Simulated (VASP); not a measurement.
# InPd with and without spin-orbit coupling, part 3 of 4

What does spin-orbit coupling change in InPd, and what does it cost? All runs use LDA. Left out of this account: 1 further run (fields: a reference on another mesh). The start is a computed cell from the Materials Project.

VASP 6.6.1, plane waves and PAW; the level of theory is named at each step.

Still holding for the runs below: This run has no spin polarisation. Its electron count is odd, so without a moment it is a metal by construction.

So far. Step 3 (Band structure (LDA + SOC)): There is no gap at this level. Without the coupling there was no gap either. The run took 3.3 times the core time, with 34 spinor bands against 23. Step 4 (Total and projected DOS (LDA)): Of the states within 0.3 eV of the Fermi level, the largest shares in the PAW spheres are Pd d 41 %, In p 13 % and In s 12 %. The rest lies in smaller channels or between the spheres.

### 5. Density of states (LDA + SOC)

This step: LDA, spin-orbit coupling; plane waves and PAW (In_d, Pd) (VASP 6.6.1).

Here the states are counted by energy and projected on the atoms.

INCAR reads:

```
SYSTEM = InPd
PREC = Accurate
ENCUT = 400
EDIFF = 1E-06
NELM = 100
ISMEAR = -5
SIGMA = 0.05
LREAL = .FALSE.
ALGO = Normal
GGA = CA
LNONCOLLINEAR = .TRUE.
MAGMOM = 0 0 0 0 0 0
NBANDS = 34
GGA_COMPAT = .FALSE.
LASPH = .TRUE.
LSORBIT = .TRUE.
LMAXMIX = 4
LORBIT = 11
LWAVE = .FALSE.
LCHARG = .FALSE.
KPAR = 2
NEDOS = 2001
```

POSCAR reads:

```
InPd
1.0
    3.2718847800      0.0000000000      0.0000000000
    0.0000000000      3.2718847800      0.0000000000
    0.0000000000      0.0000000000      3.2718847800
In Pd
1 1
Direct
    0.0000000000      0.0000000000      0.0000000000
    0.5000000000      0.5000000000      0.5000000000
```

KPOINTS reads:

```
Automatic mesh
0
Gamma
10 10 10
0 0 0
```

The projector-augmented-wave data sets are In_d and Pd (LDA family, release 64).

Launch:

```sh
$ mpirun -np 2 vasp_ncl
```

What it wrote:

```text
[... set-up lines as in an earlier step ...]
 entering main loop
       N       E                     dE             d eps       ncg     rms          rms(c)
DAV:   1     0.197991972739E+03    0.19799E+03   -0.89668E+03  3938   0.156E+03
DAV:   2     0.839859120711E+01   -0.18959E+03   -0.17731E+03  3888   0.397E+02
DAV:   3    -0.104280636273E+02   -0.18827E+02   -0.18185E+02  4204   0.137E+02
DAV:   4    -0.110519838452E+02   -0.62392E+00   -0.62198E+00  4728   0.243E+01
DAV:   5    -0.110900947169E+02   -0.38111E-01   -0.38096E-01  5722   0.539E+00    0.685E+00
DAV:   6    -0.108884902211E+02    0.20160E+00   -0.38628E-01  4720   0.933E+00    0.321E+00
DAV:   7    -0.108470187136E+02    0.41472E-01   -0.53519E-02  5272   0.472E+00    0.161E+00
DAV:   8    -0.108367597384E+02    0.10259E-01   -0.19328E-02  4790   0.141E+00    0.458E-01
DAV:   9    -0.108357264006E+02    0.10333E-02   -0.14637E-03  4978   0.662E-01    0.224E-01
DAV:  10    -0.108356239340E+02    0.10247E-03   -0.11237E-04  4862   0.153E-01    0.702E-02
DAV:  11    -0.108356064094E+02    0.17525E-04   -0.11352E-05  5518   0.629E-02    0.304E-02
DAV:  12    -0.108356097336E+02   -0.33242E-05   -0.11659E-06  3392   0.144E-02    0.651E-03
DAV:  13    -0.108356095389E+02    0.19469E-06   -0.14879E-07  2124   0.483E-03
   1 F= -.10835610E+02 E0= -.10835610E+02  d E =0.000000E+00  mag=     0.0000     0.0000     0.0000
 [... a notice as in an earlier step ...]
```

Elapsed: 25 s, on 2 MPI ranks of Intel Xeon 6975P-C (Granite Rapids), shared host; peak memory 0.42 GiB.

Parts of OUTCAR (step 5):

```text
   NELECT =      23.0000    total number of electrons

 E-fermi :  10.2525

 k-point     1 :       0.0000    0.0000    0.0000
  band No.  band energies     occupation
    ...
     18       7.8694      1.00000
     19       7.8694      1.00000
     20       7.8694      1.00000
     21       8.1487      1.00000
     22       8.1487      1.00000
     23      13.8633      0.00000
     24      13.8633      0.00000
     25      14.6107      0.00000
     26      14.6107      0.00000
     27      14.6107      0.00000
    ...

  Total       -1.4667842     -1.4667842     -1.4667842     -0.0000000     -0.0000000     -0.0000000
  in kB      -67.0938624    -67.0938624    -67.0938624     -0.0000000     -0.0000000     -0.0000000
  external PRESSURE =     -67.0938624 kB  Pullay stress =       0.0000000 kB

  FREE ENERGIE OF THE ION-ELECTRON SYSTEM (eV)
  ---------------------------------------------------
  free  energy   TOTEN  =       -10.8356095389 eV

  energy  without entropy=      -10.8356095389  energy(sigma->0) =      -10.83560954

 Spin-Orbit-Coupling matrix elements
 Ion:    1  E_soc:     -0.0743119
 Ion:    2  E_soc:     -0.0643796

 magnetization (x)
# of ion       s       p       d       tot
------------------------------------------
    1       -0.000  -0.000   0.000  -0.000
    2        0.000   0.000  -0.000  -0.000
--------------------------------------------------
tot         -0.000  -0.000  -0.000  -0.000

 magnetization (y)
# of ion       s       p       d       tot
------------------------------------------
    1       -0.000   0.000   0.000  -0.000
    2        0.000   0.000   0.000   0.000
--------------------------------------------------
tot         -0.000   0.000   0.000  -0.000

 magnetization (z)
# of ion       s       p       d       tot
------------------------------------------
    1       -0.000  -0.000   0.000  -0.000
    2        0.000  -0.000   0.000  -0.000
--------------------------------------------------
tot         -0.000  -0.000   0.000  -0.000

[... 9 parts as in an earlier step ...]

[... 9 further parts left out ...]
```

At this level the cell is under a tension of 6.7 GPa, so at these settings it is away from equilibrium.

Numbers from this step:

| Quantity | Value |
| --- | --- |
| SCF cycles | 13 |
| bands | 34 |
| free energy (TOTEN) | -10.84 eV |
| pressure | -6.709 GPa |
| DOS at the Fermi level | 0.8460 states/eV/cell |

On-site spin-orbit energy by atom:

| atom | on-site spin-orbit energy (eV) |
| --- | --- |
| In1 | -0.0743 |
| Pd2 | -0.0644 |

The density of states has structure finer than the step of the table below, so its rows give means over 0.5 eV, whole bins alone (the curve runs from -12.0 to 4.13 eV). Peaks (eV: height): total -3.83: 5.65, -3.19: 6.10, -2.79: 5.19, -2.47: 7.05; Pd d -3.83: 4.57, -3.19: 5.03, -2.79: 4.50, -2.47: 6.27; In p -4.24: 0.355, -3.19: 0.243, -2.79: 0.143, 3.89: 0.194; Pd p -3.67: 0.0928, -3.19: 0.112, -2.47: 0.0944, 3.89: 0.162; In s -6.57: 0.393, 0.03: 0.149, 1.72: 0.189.

States under -12.0 eV and over 4.1 eV are left out. Table of density of states by energy, zero at the Fermi level; means over each step; values in states/eV/cell:

| energy (eV) | total | Pd d | In p | Pd p | In s | Pd s |
| --- | --- | --- | --- | --- | --- | --- |
| -10.5 | 0 | 0 | 0 | 0 | 0 | 0 |
| -10.0 | 0.0462 | 0 | 4.0e-4 | 4.6e-4 | 0.0186 | 0.0104 |
| -9.5 | 0.151 | 4.3e-4 | 0.00278 | 0.00320 | 0.0600 | 0.0318 |
| -9.0 | 0.215 | 0.00196 | 0.00641 | 0.00758 | 0.0837 | 0.0410 |
| -8.5 | 0.281 | 0.00580 | 0.0109 | 0.0135 | 0.108 | 0.0470 |
| -8.0 | 0.348 | 0.0143 | 0.0158 | 0.0208 | 0.132 | 0.0487 |
| -7.5 | 0.457 | 0.0328 | 0.0211 | 0.0318 | 0.174 | 0.0490 |
| -7.0 | 0.686 | 0.0861 | 0.0269 | 0.0527 | 0.268 | 0.0436 |
| -6.5 | 1.02 | 0.257 | 0.0329 | 0.0598 | 0.377 | 0.0262 |
| -6.0 | 0.578 | 0.223 | 0.0303 | 0.0180 | 0.167 | 0.00825 |
| -5.5 | 0.328 | 0.133 | 0.0409 | 0.00744 | 0.0412 | 0.0256 |
| -5.0 | 0.459 | 0.181 | 0.0718 | 0.0146 | 0.0156 | 0.0538 |
| -4.5 | 1.86 | 1.03 | 0.252 | 0.0524 | 0.0236 | 0.106 |
| -4.0 | 3.22 | 2.29 | 0.237 | 0.0653 | 0.0215 | 0.0756 |
| -3.5 | 3.21 | 2.55 | 0.163 | 0.0700 | 0.00616 | 0.00990 |
| -3.0 | 4.15 | 3.49 | 0.146 | 0.0681 | 0.0115 | 0.0263 |
| -2.5 | 4.80 | 4.21 | 0.0918 | 0.0741 | 0.0146 | 0.0317 |
| -2.0 | 1.32 | 1.06 | 0.0459 | 0.0505 | 0.0131 | 0.0166 |
| -1.5 | 0.391 | 0.240 | 0.0294 | 0.0321 | 0.0124 | 0.0106 |
| -1.0 | 1.10 | 0.696 | 0.102 | 0.0613 | 0.0266 | 0.0689 |
| -0.5 | 0.954 | 0.494 | 0.113 | 0.0757 | 0.0474 | 0.0590 |
| 0.0 | 0.800 | 0.330 | 0.101 | 0.0703 | 0.0949 | 0.0463 |
| 0.5 | 0.553 | 0.194 | 0.0924 | 0.0607 | 0.0407 | 0.0381 |
| 1.0 | 0.466 | 0.133 | 0.0800 | 0.0541 | 0.0488 | 0.0344 |
| 1.5 | 0.588 | 0.164 | 0.0889 | 0.0607 | 0.109 | 0.0290 |
| 2.0 | 0.786 | 0.203 | 0.115 | 0.0737 | 0.158 | 0.0508 |
| 2.5 | 0.822 | 0.186 | 0.124 | 0.0704 | 0.162 | 0.0787 |
| 3.0 | 0.768 | 0.140 | 0.123 | 0.0700 | 0.112 | 0.114 |
| 3.5 | 0.759 | 0.120 | 0.123 | 0.0922 | 0.0771 | 0.113 |

The DOS at the Fermi level goes from 0.842 to 0.846 states/eV/cell, a number that is sensitive to the mesh. The run took 2.7 times the core time, with 34 spinor bands against 23. Of the states within 0.3 eV of the Fermi level, the largest shares in the PAW spheres are Pd d 42 %, In p 13 % and In s 11 %. The rest lies in smaller channels or between the spheres.

### 6. Full relaxation (LDA)

This step: LDA; plane waves and PAW (In_d, Pd) (VASP 6.6.1).

Last, the cell itself: ISIF = 3 frees volume, shape and positions, first without the coupling.

INCAR reads:

```
SYSTEM = InPd
PREC = Accurate
ENCUT = 400
EDIFF = 1E-06
NELM = 100
ISMEAR = -1
SIGMA = 0.05
LREAL = .FALSE.
ALGO = Normal
GGA = CA
NBANDS = 17
LASPH = .TRUE.
LORBIT = 11
LWAVE = .FALSE.
LCHARG = .FALSE.
KPAR = 2
IBRION = 2
NSW = 60
ISIF = 3
EDIFFG = -0.01
```

POSCAR is that of step 5.

KPOINTS is that of step 5.

Launch:

```sh
$ mpirun -np 2 vasp_std
```

What it wrote:

```text
[... set-up lines as in an earlier step ...]
 entering main loop
       N       E                     dE             d eps       ncg     rms          rms(c)
DAV:   1     0.138271139307E+03    0.13827E+03   -0.96216E+03  1986   0.146E+03
DAV:   2    -0.455468523152E+01   -0.14283E+03   -0.13815E+03  1936   0.323E+02
DAV:   3    -0.108836149981E+02   -0.63289E+01   -0.62889E+01  2282   0.781E+01
DAV:   4    -0.110138480536E+02   -0.13023E+00   -0.13018E+00  2358   0.993E+00
DAV:   5    -0.110203039052E+02   -0.64559E-02   -0.64555E-02  2704   0.204E+00    0.672E+00
DAV:   6    -0.108201563695E+02    0.20015E+00   -0.49540E-01  2088   0.926E+00    0.311E+00
DAV:   7    -0.107797821738E+02    0.40374E-01   -0.70012E-02  2504   0.475E+00    0.152E+00
DAV:   8    -0.107696622159E+02    0.10120E-01   -0.25721E-02  2163   0.137E+00    0.389E-01
DAV:   9    -0.107685892163E+02    0.10730E-02   -0.17840E-03  2474   0.719E-01    0.875E-02
DAV:  10    -0.107685512908E+02    0.37925E-04   -0.32779E-05  2701   0.760E-02    0.373E-02
DAV:  11    -0.107685484440E+02    0.28468E-05   -0.39299E-06  2202   0.176E-02    0.108E-02
DAV:  12    -0.107685484040E+02    0.40060E-07   -0.17946E-07  1053   0.441E-03
   1 F= -.10768548E+02 E0= -.10764988E+02  d E =-.107685E+02
 curvature:   0.00 expect dE= 0.000E+00 dE for cont linesearch  0.000E+00
 trial: gam= 0.00000 g(F)=  0.000E+00 g(S)=  0.146E+00 ort = 0.000E+00 (trialstep = 0.100E+01)
 search vector abs. value=  0.146E+00
 bond charge predicted
       N       E                     dE             d eps       ncg     rms          rms(c)
DAV:   1    -0.140620103357E+02   -0.32935E+01   -0.59676E+01  2057   0.117E+02    0.149E+01
DAV:   2    -0.111017113667E+02    0.29603E+01   -0.11966E+01  1973   0.477E+01    0.361E+00
DAV:   3    -0.107991887557E+02    0.30252E+00   -0.90138E-01  2524   0.200E+01    0.194E+00
DAV:   4    -0.107587889782E+02    0.40400E-01   -0.91206E-02  2943   0.483E+00    0.214E+00
DAV:   5    -0.107523469018E+02    0.64421E-02   -0.13558E-02  2160   0.769E-01    0.285E-01
DAV:   6    -0.107520830260E+02    0.26388E-03   -0.12353E-03  2630   0.750E-01    0.193E-01
DAV:   7    -0.107521008118E+02   -0.17786E-04   -0.13948E-04  2727   0.156E-01    0.734E-02
DAV:   8    -0.107520934345E+02    0.73772E-05   -0.25840E-05  2408   0.633E-02    0.569E-03
DAV:   9    -0.107520934499E+02   -0.15388E-07   -0.19609E-07  1091   0.429E-03
   2 F= -.10752093E+02 E0= -.10748207E+02  d E =0.164550E-01
[...]
3 F= -.10804561E+02 E0= -.10800812E+02  d E =-.360124E-01
[...]
4 F= -.10804565E+02 E0= -.10800816E+02  d E =-.360170E-01
[...]
5 F= -.10804553E+02 E0= -.10800804E+02  d E =0.121134E-04
 trial-energy change:    0.000012  1 .order    0.000015   -0.000027    0.000057
 step:   0.2872(harm=  0.2872)  dis= 0.00000  next Energy=   -10.804570 (dE=-0.434E-05)
 bond charge predicted
       N       E                     dE             d eps       ncg     rms          rms(c)
DAV:   1    -0.108048102280E+02   -0.25710E-03   -0.46124E-03  2054   0.114E+00    0.107E-01
DAV:   2    -0.108045958707E+02    0.21436E-03   -0.86248E-04  1964   0.378E-01    0.350E-02
DAV:   3    -0.108045715094E+02    0.24361E-04   -0.67979E-05  2484   0.154E-01    0.155E-02
DAV:   4    -0.108045672581E+02    0.42514E-05   -0.10104E-05  2756   0.544E-02    0.170E-02
DAV:   5    -0.108045673119E+02   -0.53837E-07   -0.20218E-07  1010   0.431E-03
   6 F= -.10804567E+02 E0= -.10800818E+02  d E =-.191438E-05
 curvature:  -0.14 expect dE=-0.435E-06 dE for cont linesearch -0.435E-06
 trial: gam=-0.21631 g(F)=  0.343E-65 g(S)=  0.303E-05 ort = 0.957E-05 (trialstep = 0.774E+00)
 search vector abs. value=  0.304E-06
 reached required accuracy - stopping structural energy minimisation
```

Elapsed: 19 s, on 2 MPI ranks; peak memory 0.27 GiB.

From OUTCAR (step 6):

```text
   k-points           NKPTS =     56   k-points in BZ     NKDIM =     56   number of bands    NBANDS=     17

   NELECT =      23.0000    total number of electrons

 E-fermi :  11.1597

 k-point     1 :       0.0000    0.0000    0.0000
  band No.  band energies     occupation
    ...
      7       6.9658      2.00000
      8       6.9658      2.00000
      9       8.6289      2.00000
     10       8.6289      2.00000
     11       8.6289      2.00000
     12      15.2343      0.00000
     13      15.2343      0.00000
     14      15.2343      0.00000
     15      20.9363      0.00000
     16      22.0630      0.00000
    ...

  Total        0.0064706      0.0064706      0.0064706     -0.0000000     -0.0000000     -0.0000000
  in kB        0.3108591      0.3108591      0.3108591     -0.0000000     -0.0000000     -0.0000000
  external PRESSURE =       0.3108591 kB  Pullay stress =       0.0000000 kB

 POSITION                                       TOTAL-FORCE (eV/Angst)
 -----------------------------------------------------------------------------------
      0.00000      0.00000      0.00000         0.000000     -0.000000      0.000000
      1.60941      1.60941      1.60941        -0.000000      0.000000      0.000000
 -----------------------------------------------------------------------------------
    total drift:                                0.000000      0.000000     -0.000000

  FREE ENERGIE OF THE ION-ELECTRON SYSTEM (eV)
  ---------------------------------------------------
  free  energy   TOTEN  =       -10.8045673119 eV

  energy  without entropy=      -10.7970689452  energy(sigma->0) =      -10.80081813

 reached required accuracy - stopping structural energy minimisation

[... 6 parts as in an earlier step ...]

[... 10 further parts left out ...]
```

CONTCAR:

```
InPd
   1.00000000000000
     3.2188162010353141   -0.0000000000000000   -0.0000000000000000
    -0.0000000000000000    3.2188162010353141    0.0000000000000000
    -0.0000000000000000    0.0000000000000000    3.2188162010353141
  In              Pd
     1     1
Direct
     0.0000000000000000    0.0000000000000000    0.0000000000000000
     0.5000000000000000    0.5000000000000000    0.5000000000000000
```

The run keeps the 48 symmetry operations of its start, so it cannot find a distortion of lower symmetry.

Relaxation path:

| step | energy less that of the first step (eV) | largest force (eV/Å) | pressure (GPa) | volume (Å³) |
| --- | --- | --- | --- | --- |
| 1 | 0.0000 | 0.0000 | -6.51 | 35.03 |
| 2 | 0.0165 | 0.0000 | 9.88 | 31.54 |
| 3 | -0.0360 | 0.0000 | -0.10 | 33.37 |
| 4 | -0.0360 | 0.0000 | 0.10 | 33.34 |
| 5 | -0.0360 | 0.0000 | -0.21 | 33.38 |
| 6 | -0.0360 | 0.0000 | 0.03 | 33.35 |

| conventional cell, symmetrised | before | after | change |
| --- | --- | --- | --- |
| a (Å) | 3.272 | 3.219 | -1.6 % |
| b (Å) | 3.272 | 3.219 | -1.6 % |
| c (Å) | 3.272 | 3.219 | -1.6 % |
| volume (Å³/atom) | 17.51 | 16.67 | -4.8 % |

Final coordinates:

```cif
data_structure
_symmetry_space_group_name_H-M 'P 1'
_symmetry_Int_Tables_number 1
_cell_length_a 3.2188
_cell_length_b 3.2188
_cell_length_c 3.2188
_cell_angle_alpha 90.000
_cell_angle_beta 90.000
_cell_angle_gamma 90.000
_cell_volume 33.35
loop_
_atom_site_label
_atom_site_type_symbol
_atom_site_fract_x
_atom_site_fract_y
_atom_site_fract_z
_atom_site_occupancy
In1 In 0.00000 0.00000 0.00000 1
Pd2 Pd 0.50000 0.50000 0.50000 1
```

Numbers from this step:

- bands: 17
- free energy (TOTEN): -10.80 eV
- energy at zero smearing: -10.80 eV
- Fermi energy: 11.16 eV
- pressure: 0.03109 GPa
- SCF cycles over all ionic steps: 45

It ends with forces that vanish by symmetry and a pressure of 0.03 GPa.

[end of part 3 of 4]

[Lines on the potential files, build, host, timing and source positions are cut from VASP's logs without a mark.]

[Logs are printed without paths, hosts, clocks, repeated set-up lines and the standing remarks that a program may print on its own settings, such as how far it seeks lower states.]

[Hosts, paths, dates, database ids (printed as entryN), source tags and the programs' standing remarks are cut or masked in the printed files.]

[A measured line is paired with the nearest computed mode of its activity, which favours agreement.]

[In band tables of VASP the shares of atoms and orbitals are scaled to a sum of 1 inside the atoms' spheres.]
